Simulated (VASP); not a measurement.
Write the native input for VASP 6.6.1 that does the following.

* Task: single point
* Functional: PBE
* Dispersion: D3(BJ)
* Potentials or basis: VASP PAW PBE potentials, release 64 (Ta_pv, S, Se)
* Cutoff: 520 eV
* k mesh: 9 × 9 × 1
* Occupations: gaussian, width 0.1 eV
* Spin: no spin polarisation
* Dipole correction: yes
* Further INCAR settings: ALGO = Normal; EDIFF = 1e-06; NBANDS = 18

The structure of TaSeS lies in POSCAR:

```
TaSeS
1.0
    3.3748481083      0.0000000000      0.0000000000
   -1.6874240542      2.9227041957      0.0000000000
    0.0000000000      0.0000000000     18.7410736773
Ta S Se
1 1 1
Direct
    0.0000000000      0.0000000000      0.3056522398
    0.3333333333      0.6666666667      0.3863745377
    0.3333333333      0.6666666667      0.2134349434
```

The cell was built by a generator and needn't be a form met in nature.

The cell isn't the ideal one: the clean substrate in the cell of the map.

These files were run (other wordings do the same):

INCAR

```
PREC     = Accurate       # precision mode
ENCUT    = 520            # plane-wave cutoff, eV
EDIFF    = 1E-6           # SCF threshold, eV
ISMEAR   = 0              # smearing method
SIGMA    = 0.1            # smearing width, eV
LREAL    = F              # projectors in reciprocal space
LASPH    = T              # aspherical terms in the spheres
NELM     = 100            # most SCF steps
ALGO     = Normal         # electronic algorithm
ISIF     = 2              # what is computed and relaxed
LWAVE    = F              # write WAVECAR
LCHARG   = T              # write CHGCAR
LDIPOL   = T            
IDIPOL   = 3            
DIPOL    = 0.5 0.5 0.302
GGA      = PE             # functional
IVDW     = 12             # dispersion correction
LELF     = T              # ELF
LVHAR    = T            
LVACPOTAV= T            
NBANDS   = 18             # bands
```

KPOINTS

```
Automatic mesh
0
Gamma
  9 9 1
```

Potentials or basis: VASP PAW PBE potentials, release 64 (Ta_pv, S, Se).

Run with:

```console
$ cat potpaw_PBE.64/Ta_pv/POTCAR potpaw_PBE.64/S/POTCAR potpaw_PBE.64/Se/POTCAR > POTCAR
$ mpirun -np 1 vasp_std > vasp.out
```

Results of the run:

| Quantity | Value |
| --- | --- |
| Largest force | 0.029 eV/Å |
| Band gap on the k mesh | none (metal or under the smearing width) |
| Dispersion energy per atom | -0.302 eV |
| Work function of the upper face | 5.69 eV |
| Work function of the lower face | 5.46 eV |

It took 79 s on 1 thread of Intel(R) Xeon(R) Platinum 8488C (Sapphire Rapids), on a shared host, peak memory 0.34 GiB.
